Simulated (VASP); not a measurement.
An input for Quantum ESPRESSO's pw.x (written as the equivalent of a VASP run, and not itself run):

```
&CONTROL
  calculation = 'scf'
  pseudo_dir = './pseudo'
  outdir = './out'
  tprnfor = .true.
  tstress = .true.
/
&SYSTEM
  ibrav = 0
  nat = 4
  ntyp = 2
  ecutwfc = 96
  occupations = 'tetrahedra'
  input_dft = 'vdw-df-ob86'
  nspin = 2
  starting_magnetization(1) = 0.27
  starting_magnetization(2) = -0.01
/
&ELECTRONS
  conv_thr = 7.3e-09
  electron_maxstep = 100
/
ATOMIC_SPECIES
  Mn 54.938 Mn.upf
  As 74.922 As.upf
CELL_PARAMETERS angstrom
     1.8119583   -3.1384034    0.0000000
     1.8119583    3.1384034    0.0000000
     0.0000000    0.0000000    5.4372135
ATOMIC_POSITIONS crystal
  Mn   0.0000000  0.0000000  0.5000000
  Mn   0.0000000  0.0000000  0.0000000
  As   0.3333330  0.6666670  0.2500000
  As   0.6666670  0.3333330  0.7500000
K_POINTS automatic
  11 11 7 0 0 0
```

### Question
Write the VASP files for the same calculation (optB86b-vdW).

### Answer
This is not unique; one that fits is 
### INCAR
```
# general
SYSTEM   = MnAs
PREC     = Accurate
ENCUT    = 520
LREAL    = .FALSE.
LASPH    = .TRUE.

# electronic loop
EDIFF    = 1E-7
NELM     = 100
ALGO     = Normal
LMAXMIX  = 4

# smearing
ISMEAR   = -5

# functional
GGA      = MK
LUSE_VDW = .TRUE.
AGGAC    = 0.0
PARAM1   = 0.1234
PARAM2   = 1.0

# spin
ISPIN    = 2
MAGMOM   = 2*2.7 2*-0.1

# ions
ISIF     = 2

# output
LWAVE    = .FALSE.
LCHARG   = .TRUE.
LORBIT   = 11
NEDOS    = 601

# other
LEFG     = .TRUE.
```

### POSCAR
```
MnAs
1
    1.8119583247    -3.1384034181     0.0000000000
    1.8119583247     3.1384034181     0.0000000000
    0.0000000000     0.0000000000     5.4372134682
Mn As
2 2
Direct
  0.0000000000   0.0000000000   0.5000000000
  0.0000000000   0.0000000000   0.0000000000
  0.3333330000   0.6666670000   0.2500000000
  0.6666670000   0.3333330000   0.7500000000
```

### KPOINTS
```
Regular mesh
0
Gamma
 11 11 7
0 0 0
```

POTCAR, in this order: Mn_pv As (PBE.64 set). Program: vasp_std.

The two are equivalent in intent, not identical: the potentials are each code's own (VASP's PAW set, PseudoDojo norm-conserving files in pw.x), so ENCUT and ecutwfc are chosen apart and not converted; conv_thr bounds pw.x's estimated SCF error, while EDIFF bounds the energy change between steps; starting_magnetization is a fraction of the valence charge and MAGMOM a moment in μB, so they match only roughly; the field gradients of LEFG aren't asked of the other code.

The compound is MnAs in the NiAs type structure. It was relaxed first, which changed the volume by -9 %.
